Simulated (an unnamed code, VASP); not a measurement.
# TePtCSeO in VASP and in the unnamed code

```
Pt Se Te O C
1.0
     3.84680    0.00000    0.00000
    -1.92340    3.33143    0.00000
     0.00000    0.00000   21.28246
Pt Se Te O C
1 1 1 1 1
Cartesian
  0.0000 0.0000 5.4290
  0.0000 2.2210 6.7325
  1.9234 1.1105 4.0000
  -0.6411 3.3314 10.1325
  -0.6411 3.3314 11.2825
```

Alike in both runs: task single point; functional PBE; dispersion D3(BJ); k mesh 9 × 9 × 1; occupations gaussian, width 0.05 eV; no spin polarisation.

|  | VASP | unnamed code |
| --- | --- | --- |
| version | VASP 6.6.1 | unnamed code |
| potentials or method | VASP PAW PBE potentials, release 64 (Pt, Se, Te, O, C) | scalar-relativistic, plane waves, PAW |
| plane-wave cutoff (eV) | 520 | 420 |
| valence electrons in the cell | 32 | 60 |

VASP gave:

```
gap on the k mesh at the Fermi level (eV) : 0.96
least direct gap on the mesh (eV)         : 1.28
rms of the force components (eV/Å)        : 0.262
```

Q: What did the unnamed code give for the same quantities?

A: gap on the k mesh at the Fermi level (eV): 0.97; least direct gap on the mesh (eV): 1.29; rms of the force components (eV/Å): 0.569.

Atom by atom the forces differ by 0.307 eV/Å (rms over components). One of these differences is far larger than is usual between the two programs; its cause wasn't traced. The two sets of potentials don't hold the same shells in valence.

Caveats: the standard files for N, O and F lose accuracy on very short bonds; spin-orbit coupling is left out, which moves the levels of the heavy elements.

Run times:

|  | VASP | unnamed code |
| --- | --- | --- |
| wall time | not given | 33 s |
| run on | 1 core | 1 thread |
| processor | Intel Xeon Platinum 8488C (Sapphire Rapids) | Intel Xeon Platinum 8488C (Sapphire Rapids) |
| launch command | `mpirun -np 1 vasp_std > vasp.out` | `dft run input.yaml --threads 1 --pin off --max-ram 3072MiB --backend cpu --events-out ev --progress --plain --runs-dir out` |

Each time is that of a single run on a shared host, so it is rough. A time includes anything else that the run computed. The unnamed code was a development build.
